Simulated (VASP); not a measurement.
A convergence study with VASP on SrCl₂ (fluorite): a few settings are varied, all else stays as given below, so the limit is that of these other settings. The cell's lengths are 1 % over those of the tabulated start and one atom is moved, so it is off equilibrium.

```
SrCl2
1.0
    0.00000     3.52490     3.52490
    3.52490     0.00000     3.52490
    3.52490     3.52490     0.00000
Sr Cl
1 2
Direct
  0.00000   0.00000   0.00000
  0.25000   0.25000   0.25000
  0.74140   0.75860   0.75860
```

Level of theory: PBE GGA, VASP's PBE PAW potentials (set 64) (plane waves; VASP 6.6.1). The last row used: 550 eV cut-off, 4×4×4 Γ-centred mesh, Gaussian smearing of 0.050 eV, potentials Sr_sv Cl.

```csv
setting,E (eV/atom),pressure (GPa),largest force (eV/Å),electronic steps
"ALGO = Normal, EDIFF = 1E-2",-4.2614,0.63,0.147,8
"ALGO = Normal, EDIFF = 1E-3",-4.2623,0.06,0.150,11
"ALGO = Normal, EDIFF = 1E-4",-4.2623,0.06,0.150,11
"ALGO = Normal, EDIFF = 1E-5",-4.2623,-0.01,0.150,13
"ALGO = Normal, EDIFF = 1E-6",-4.2623,-0.01,0.150,14
"ALGO = Normal, EDIFF = 1E-7",-4.2623,-0.01,0.150,14
"ALGO = Normal, EDIFF = 1E-8",-4.2623,0.00,0.150,17
"ALGO = Normal, EDIFF = 1E-9",-4.2623,0.00,0.150,17
"ALGO = Fast, EDIFF = 1E-2",-4.2617,-0.33,0.147,9
"ALGO = Fast, EDIFF = 1E-3",-4.2623,0.12,0.150,11
"ALGO = Fast, EDIFF = 1E-4",-4.2623,0.16,0.148,12
"ALGO = Fast, EDIFF = 1E-5",-4.2623,-0.02,0.150,15
"ALGO = Fast, EDIFF = 1E-6",-4.2623,0.00,0.150,18
"ALGO = Fast, EDIFF = 1E-7",-4.2623,0.00,0.150,22
"ALGO = Fast, EDIFF = 1E-8",-4.2623,-0.01,0.150,24
"ALGO = Fast, EDIFF = 1E-9",-4.2623,0.00,0.150,49
"ALGO = All, EDIFF = 1E-3",-4.2622,0.05,0.149,12
"ALGO = All, EDIFF = 1E-4",-4.2623,0.01,0.149,15
"ALGO = All, EDIFF = 1E-5",-4.2623,0.00,0.150,17
"ALGO = All, EDIFF = 1E-6",-4.2623,0.00,0.150,19
"ALGO = All, EDIFF = 1E-7",-4.2623,0.00,0.150,22
"ALGO = All, EDIFF = 1E-8",-4.2623,0.00,0.150,25
"ALGO = All, EDIFF = 1E-9",-4.2623,0.00,0.150,45
```

Left out are rungs that failed or repeat a setting and relaxations that didn't move; long series are thinned to 24 rows.

The compound is SrCl2 in the fluorite structure. The cell was not relaxed at this level, it is distorted from the ideal structure.
